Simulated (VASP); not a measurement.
These are PBE GGA, VASP's PBE PAW potentials (set 64) (plane waves; VASP) values and carry that method's errors.

A VASP calculation is set up with these files.

### KPOINTS
```
K-points
0
gamma
  8 8 8
```

**POSCAR**
```
CdTe
1
    0.0000000000     2.9359759658     2.9359759658
    2.9359759658     0.0000000000     2.9359759658
    2.9359759658     2.9359759658     0.0000000000
Cd Te
1 1
Direct
  0.0000000000   0.0000000000   0.0000000000
  0.2500000000   0.2500000000   0.2500000000
```

INCAR:
```
# general
SYSTEM  = CdTe
PREC    = Accurate
ENCUT   = 500
LREAL   = .FALSE.
LASPH   = .TRUE.

# electronic loop
EDIFF   = 1E-6
NELM    = 100
ALGO    = Normal
LMAXMIX = 4

# smearing
ISMEAR  = 0
SIGMA   = 0.05

# functional
GGA     = PE

# ions
IBRION  = 2
NSW     = 40
ISIF    = 3
EDIFFG  = -0.02
PSTRESS = 450

# output
LWAVE   = .FALSE.
LCHARG  = .FALSE.
```

POTCAR, in this order: Cd Te (PBE.64 set). Program: vasp_std.

The run wrote:

OSZICAR:
```
       N       E                     dE             d eps       ncg     rms          rms(c)
DAV:   1     0.102052786237E+03    0.10205E+03   -0.88173E+03   778   0.122E+03
DAV:   2     0.174522936304E-01   -0.10204E+03   -0.98524E+02   849   0.284E+02
DAV:   3    -0.357804448047E+01   -0.35955E+01   -0.35878E+01   924   0.557E+01
DAV:   4    -0.360914294887E+01   -0.31098E-01   -0.31095E-01  1029   0.460E+00
DAV:   5    -0.360930915672E+01   -0.16621E-03   -0.16620E-03   919   0.246E-01    0.112E+01
DAV:   6    -0.336981237977E+01    0.23950E+00   -0.50357E-01   859   0.120E+01    0.813E+00
DAV:   7    -0.334613675610E+01    0.23676E-01   -0.19064E-01   884   0.369E+00    0.216E+00
DAV:   8    -0.334547940590E+01    0.65735E-03   -0.20637E-02   794   0.223E+00    0.790E-01
DAV:   9    -0.334553752060E+01   -0.58115E-04   -0.17339E-03   824   0.447E-01    0.226E-01
DAV:  10    -0.334559120719E+01   -0.53687E-04   -0.13669E-04   895   0.118E-01    0.690E-02
DAV:  11    -0.334560937733E+01   -0.18170E-04   -0.40989E-05   814   0.710E-02    0.125E-02
DAV:  12    -0.334561140580E+01   -0.20285E-05   -0.45296E-06   929   0.281E-02    0.525E-03
DAV:  13    -0.334561188498E+01   -0.47918E-06   -0.11639E-06   683   0.857E-03
   1 F= 0.10870781E+02 E0= 0.10870781E+02  d E =0.108708E+02
       N       E                     dE             d eps       ncg     rms          rms(c)
DAV:   1    -0.228349733298E+02   -0.19489E+02   -0.38679E+02   874   0.272E+02    0.635E+01
DAV:   2     0.189860115349E+01    0.24734E+02   -0.11880E+02   794   0.180E+02    0.163E+01
DAV:   3     0.309150714872E+01    0.11929E+01   -0.72759E+00   779   0.385E+01    0.778E+00
DAV:   4     0.349870583176E+01    0.40720E+00   -0.86849E-01   804   0.541E+00    0.634E+00
DAV:   5     0.349849346881E+01   -0.21236E-03   -0.23864E-02   889   0.209E+00    0.363E+00
DAV:   6     0.351834561182E+01    0.19852E-01   -0.89735E-02   854   0.207E+00    0.155E+00
DAV:   7     0.351856491194E+01    0.21930E-03   -0.29584E-03   809   0.629E-01    0.637E-01
DAV:   8     0.351842621950E+01   -0.13869E-03   -0.17308E-04   961   0.141E-01    0.141E-01
DAV:   9     0.351839840541E+01   -0.27814E-04   -0.82028E-05   884   0.132E-01    0.165E-01
DAV:  10     0.351839978122E+01    0.13758E-05   -0.54392E-06   794   0.253E-02    0.554E-02
DAV:  11     0.351839984535E+01    0.64131E-07   -0.77756E-07   482   0.701E-03
   2 F= 0.13422014E+02 E0= 0.13422014E+02  d E =0.255123E+01
       N       E                     dE             d eps       ncg     rms          rms(c)
DAV:   1    -0.141756357161E+02   -0.17694E+02   -0.25895E+02   829   0.266E+02    0.484E+01
DAV:   2    -0.447836782539E+01    0.96973E+01   -0.24950E+01   794   0.831E+01    0.222E+01
DAV:   3    -0.314289228014E+01    0.13355E+01   -0.15398E+00   859   0.201E+01    0.193E+01
DAV:   4    -0.254811169586E+01    0.59478E+00   -0.77137E-01   789   0.105E+01    0.553E+00
DAV:   5    -0.253591530126E+01    0.12196E-01   -0.62269E-02   799   0.270E+00    0.115E+00
DAV:   6    -0.253633759767E+01   -0.42230E-03   -0.56825E-03   869   0.132E+00    0.279E-01
DAV:   7    -0.253631800468E+01    0.19593E-04   -0.20596E-03   814   0.687E-01    0.199E-01
DAV:   8    -0.253629449433E+01    0.23510E-04   -0.14362E-04   819   0.156E-01    0.819E-02
DAV:   9    -0.253629418018E+01    0.31414E-06   -0.69373E-05   824   0.146E-01    0.130E-02
DAV:  10    -0.253629634712E+01   -0.21669E-05   -0.36519E-06   859   0.200E-02    0.116E-02
DAV:  11    -0.253629571584E+01    0.63127E-06   -0.14626E-07   407   0.400E-03
   3 F= 0.10675084E+02 E0= 0.10675084E+02  d E =-.195696E+00
       N       E                     dE             d eps       ncg     rms          rms(c)
DAV:   1    -0.245524034492E+01    0.81056E-01   -0.15434E-01   864   0.595E+00    0.648E-01
DAV:   2    -0.244791386862E+01    0.73265E-02   -0.19031E-02   864   0.268E+00    0.273E-01
DAV:   3    -0.244722755326E+01    0.68632E-03   -0.14806E-03   794   0.505E-01    0.219E-01
DAV:   4    -0.244711138424E+01    0.11617E-03   -0.33565E-04   799   0.183E-01    0.224E-02
DAV:   5    -0.244710646913E+01    0.49151E-05   -0.34223E-05   809   0.101E-01    0.223E-02
DAV:   6    -0.244710795803E+01   -0.14889E-05   -0.70925E-06   779   0.276E-02    0.496E-03
DAV:   7    -0.244710781542E+01    0.14262E-06   -0.34035E-07   387   0.963E-03
   4 F= 0.10672664E+02 E0= 0.10672664E+02  d E =-.198117E+00
       N       E                     dE             d eps       ncg     rms          rms(c)
DAV:   1    -0.241798947024E+01    0.29118E-01   -0.16869E-02   864   0.197E+00    0.216E-01
DAV:   2    -0.241718848116E+01    0.80099E-03   -0.20600E-03   864   0.882E-01    0.911E-02
DAV:   3    -0.241711493053E+01    0.73551E-04   -0.16229E-04   804   0.169E-01    0.735E-02
DAV:   4    -0.241710591484E+01    0.90157E-05   -0.36796E-05   794   0.605E-02    0.745E-03
DAV:   5    -0.241710559297E+01    0.32187E-06   -0.37055E-06   764   0.331E-02
   5 F= 0.10672506E+02 E0= 0.10672506E+02  d E =-.198275E+00
```

OUTCAR:
```
------------------------ aborting loop because EDIFF is reached ----------------------------------------
  FORCE on cell =-STRESS in cart. coord.  units (eV):
  Direction    XX          YY          ZZ          XY          YZ          ZX
  --------------------------------------------------------------------------------------
  Total       13.0935404     13.0935404     13.0935404      0.0000000      0.0000000      0.0000000
  in kB      450.1350671    450.1350671    450.1350671      0.0000000      0.0000000      0.0000000
  external PRESSURE =       0.1350671 kB  Pullay stress =     450.0000000 kB
  volume of cell :       46.60
      direct lattice vectors                 reciprocal lattice vectors
     0.000000000  2.856263547  2.856263547    -0.175053874  0.175053874  0.175053874
     2.856263547 -0.000000000  2.856263547     0.175053874 -0.175053874  0.175053874
     2.856263547  2.856263547 -0.000000000     0.175053874  0.175053874 -0.175053874
  FREE ENERGIE OF THE ION-ELECTRON SYSTEM (eV)
  ---------------------------------------------------
  free  energy   TOTEN  =        -2.4171055930 eV

  energy  without entropy=       -2.4171055930  energy(sigma->0) =       -2.41710559
  enthalpy is  TOTEN    =        10.6725059601 eV   P V=       13.0896115531

 reached required accuracy - stopping structural energy minimisation
```
(Selected blocks of OUTCAR.)

CONTCAR:
```
CdTe
   1.00000000000000
     0.0000000000000000    2.8562635467254256    2.8562635467254256
     2.8562635467254256   -0.0000000000000000    2.8562635467254256
     2.8562635467254256    2.8562635467254256   -0.0000000000000000
  Cd              Te
     1     1
Direct
     0.0000000000000000    0.0000000000000000    0.0000000000000000
     0.2500000000000000    0.2500000000000000    0.2500000000000000
```

Energy and stress use the plane-wave basis of the starting cell.

The compound is CdTe in the zinc blende structure. This run relaxes it under an external pressure of 45 GPa, where the cell is hypothetical: real CdTe leaves zinc blende for denser structures, such as cinnabar and rock salt, at far lower pressure. Symmetry was kept, so distortions that lower it aren't found.
